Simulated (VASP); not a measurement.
Level of theory: PBE GGA, VASP's PBE PAW potentials (set 64) (plane waves; VASP 6.6.1).

VASP input:

**INCAR**
```
# general
SYSTEM  = PbI2
PREC    = Accurate
ENCUT   = 480   # plane-wave cut-off (eV)
LREAL   = .False.
LASPH   = .True.   # aspherical one-centre terms

# electronic loop
EDIFF   = 1E-6   # SCF stop (eV)
NELM    = 100   # most electronic steps
ALGO    = Normal   # blocked Davidson
LMAXMIX = 4

# smearing
ISMEAR  = 0   # Gaussian
SIGMA   = 0.05   # width (eV)

# functional
GGA     = PE

# ions
IBRION  = 2
NSW     = 60   # most ionic steps
ISIF    = 3
EDIFFG  = -0.02   # ionic stop

# output
LWAVE   = .False.
LCHARG  = .False.
```

### POSCAR
```
PbI2
1
    2.3291340505     1.3447257636     7.9244550954
   -2.3291340505     1.3447257636     7.9244550954
   -0.0000000000    -2.6894526138     7.9244551099
Pb I
1 2
Direct
  0.0000000000   0.0000000000   0.0000000000
  0.7450233507   0.7450233507   0.7450233507
  0.2549766493   0.2549766493   0.2549766493
```

### KPOINTS
```
Regular mesh
0
G
 5 5 5
0 0 0
```

POTCAR, in this order: Pb I (PBE.64 set). Program: vasp_std.

Output

### OSZICAR
```
       N       E                     dE             d eps       ncg     rms          rms(c)
DAV:   1     0.887718491263E+02    0.88772E+02   -0.60161E+03   494   0.999E+02
DAV:   2    -0.134828736191E+01   -0.90120E+02   -0.87412E+02   685   0.151E+02
DAV:   3    -0.871562602599E+01   -0.73673E+01   -0.73247E+01   634   0.496E+01
DAV:   4    -0.886634634290E+01   -0.15072E+00   -0.15065E+00   632   0.873E+00
DAV:   5    -0.886802454181E+01   -0.16782E-02   -0.16781E-02   637   0.975E-01    0.742E+00
DAV:   6    -0.864691754022E+01    0.22111E+00   -0.25344E-01   524   0.308E+00    0.462E+00
DAV:   7    -0.864475778084E+01    0.21598E-02   -0.22358E-01   514   0.248E+00    0.211E+00
DAV:   8    -0.864312297247E+01    0.16348E-02   -0.19302E-02   539   0.823E-01    0.141E+00
DAV:   9    -0.864160031213E+01    0.15227E-02   -0.43334E-03   549   0.362E-01    0.325E-01
DAV:  10    -0.864148385845E+01    0.11645E-03   -0.84943E-04   637   0.161E-01    0.108E-01
DAV:  11    -0.864149829850E+01   -0.14440E-04   -0.32328E-05   584   0.337E-02    0.600E-02
DAV:  12    -0.864151845752E+01   -0.20159E-04   -0.24401E-05   539   0.369E-02    0.589E-02
DAV:  13    -0.864151910066E+01   -0.64314E-06   -0.24446E-06   582   0.806E-03
   1 F= -.86415191E+01 E0= -.86415191E+01  d E =-.864152E+01
```

**OUTCAR**
```
------------------------ aborting loop because EDIFF is reached ----------------------------------------
  FORCE on cell =-STRESS in cart. coord.  units (eV):
  Direction    XX          YY          ZZ          XY          YZ          ZX
  --------------------------------------------------------------------------------------
  Total        0.0129101      0.0129101     -0.0324778      0.0000000      0.0000000      0.0000000
  in kB        0.1388963      0.1388963     -0.3494204      0.0000000      0.0000000      0.0000000
  external PRESSURE =      -0.0238759 kB  Pullay stress =       0.0000000 kB
  volume of cell :      148.92
      direct lattice vectors                 reciprocal lattice vectors
     2.329134050  1.344725764  7.924455095     0.214672058  0.123940975  0.042063886
    -2.329134050  1.344725764  7.924455095    -0.214672058  0.123940975  0.042063886
     0.000000000 -2.689452614  7.924455110     0.000000000 -0.247881949  0.042063869
 POSITION                                       TOTAL-FORCE (eV/Angst)
 -----------------------------------------------------------------------------------
      0.00000      0.00000      0.00000         0.000000     -0.000000      0.000000
      0.00000     -0.00000     17.71171        -0.000000      0.000000     -0.007618
      0.00000     -0.00000      6.06165        -0.000000     -0.000000      0.007618
 -----------------------------------------------------------------------------------
    total drift:                                0.000000     -0.000000      0.000000
  FREE ENERGIE OF THE ION-ELECTRON SYSTEM (eV)
  ---------------------------------------------------
  free  energy   TOTEN  =        -8.6415191007 eV

  energy  without entropy=       -8.6415191007  energy(sigma->0) =       -8.64151910

 reached required accuracy - stopping structural energy minimisation
```
(Selected blocks of OUTCAR.)

File OUTCAR:
```
 val. band max:        0.5063263394   @ k =  -0.2000   0.2000   0.0000

 cond. band min:       2.9659840723   @ k =   0.4000   0.4000   0.4000


 Fermi energy:         0.7509444865

 k-point     1 :       0.0000    0.0000    0.0000
  band No.  band energies     occupation
      1     -11.1380      2.00000
      2     -10.6165      2.00000
      3      -6.0565      2.00000
      4      -0.2317      2.00000
      5      -0.2317      2.00000
      6      -0.1524      2.00000
      7      -0.1350      2.00000
      8      -0.0448      2.00000
      9      -0.0448      2.00000
     10       3.0669      0.00000
     11       3.9366      0.00000
     12       3.9366      0.00000
     13       6.5204      0.00000

 k-point     2 :       0.2000    0.0000    0.0000
  band No.  band energies     occupation
      1     -10.9901      2.00000
      2     -10.5626      2.00000
      3      -6.2054      2.00000
      4      -1.2549      2.00000
      5      -0.7521      2.00000
      6      -0.6043      2.00000
      7      -0.1571      2.00000
      8      -0.0246      2.00000
      9       0.4676      2.00000
     10       3.5579      0.00000
     11       4.1531      0.00000
     12       4.2632      0.00000
     13       7.2260      0.00000

 k-point     3 :       0.4000    0.0000   -0.0000
  band No.  band energies     occupation
      1     -10.6832      2.00000
      2     -10.5070      2.00000
      3      -6.5267      2.00000
      4      -1.9766      2.00000
      5      -1.1498      2.00000
      6      -0.9954      2.00000
      7      -0.3295      2.00000
      8      -0.1279      2.00000
      9       0.1461      2.00000
     10       3.8225      0.00000
     11       4.6173      0.00000
     12       4.8890      0.00000
     13       6.6306      0.00000

 k-point     4 :       0.2000    0.2000    0.0000
  band No.  band energies     occupation
      1     -10.9873      2.00000
      2     -10.5663      2.00000
      3      -6.2031      2.00000
...
```

Unless said otherwise, spin-orbit coupling is left out, though it shifts the bands of the heavy elements here.

The structure comes from a computed database's PbI2 entry (R-3m); how it stands against other phases isn't given here. It was relaxed first, which changed the volume by +9 %. The start is the result of an earlier pass.
